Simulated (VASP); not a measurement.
A convergence study with VASP on Li2S (antifluorite): one setting is varied, all else stays as given below, so the limit is that of these other settings. The cell's lengths are 1 % over those of the tabulated start and one atom is moved, so it is off equilibrium.

```
CELL_PARAMETERS angstrom
      0.00000     2.88860     2.88860
      2.88860     0.00000     2.88860
      2.88860     2.88860     0.00000
ATOMIC_POSITIONS crystal
  Li 0.25000 0.25000 0.25000
  Li 0.75000 0.75000 0.75000
  S  0.98951 0.01049 0.01049
```

Calculation: PBE GGA, VASP's PBE PAW potentials (set 64) (plane waves; VASP). The tightest run used: 1000 eV cut-off, 8×8×8 Γ-centred mesh, Gaussian smearing of 0.050 eV, potentials Li_sv S.

Gaps are read on the run's mesh, which can miss a band edge.

```tsv
setting	E (eV/atom)	pressure (GPa)	largest force (eV/Å)	gap on the mesh (eV)	plane waves
ENCUT = 250	-5.0882	-6.17	0.309	3.245	445
ENCUT = 300	-4.3394	-6.18	0.253	3.300	588
ENCUT = 350	-4.0776	-5.33	0.218	3.353	728
ENCUT = 400	-4.0138	-3.41	0.198	3.387	893
ENCUT = 450	-3.9972	-2.07	0.191	3.401	1056
```

Problem. These are the cheaper rows. Estimate the results at ENCUT = 1000, and how far the last row shown lies from them.

Solution. 
```json
[
 {"quantity": "E (eV/atom)", "tightest run": "-3.9936", "last row shown is off by": "-0.0036"},
 {"quantity": "pressure (GPa)", "tightest run": "-1.40", "last row shown is off by": "-0.66"},
 {"quantity": "largest force (eV/Å)", "tightest run": "0.190", "last row shown is off by": "0.001"},
 {"quantity": "gap on the mesh (eV)", "tightest run": "3.407", "last row shown is off by": "-0.006"}
]
```

Left out are rungs that failed or repeat a setting and relaxations that didn't move; long series are thinned to 24 rows.

The compound is Li2S in the antifluorite structure. The cell was not relaxed at this level, it is distorted from the ideal structure.
